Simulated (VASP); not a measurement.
Bulk SiC (zinc blende) strained like a (110) film, with no vacuum or surfaces: strain along the in-plane [001] axis, the other in-plane axis [1-10] held fixed, normal axis and ions relaxed with PBEsol. Gaps from mBJ in VASP (PAW), over mesh and path in the film cell's folded zone.

| strain (%) | gap (eV) |
|---|---|
| -1 | 2.216 |
| +1 | 2.269 |

Problem. Take the line through the two rows and predict the gap at +2 %.

Solution. The line rises from 2.216 eV at -1 % to 2.269 eV at +1 %. Carried on to +2 %, it gives 2.30 eV. The run gave 2.20 eV, -0.10 eV from the line, so the dependence isn't linear over this range. Strain along [001] splits the conduction band's X valleys, and the gap falls under larger strain of either sign. Its maximum lies between the two rows, so the slope of the line through them is no deformation potential.

Runs of the series that failed, ran out of time, didn't relax or are held back are left out.

The compound is SiC in the zinc blende structure. The cell was not relaxed at this level.
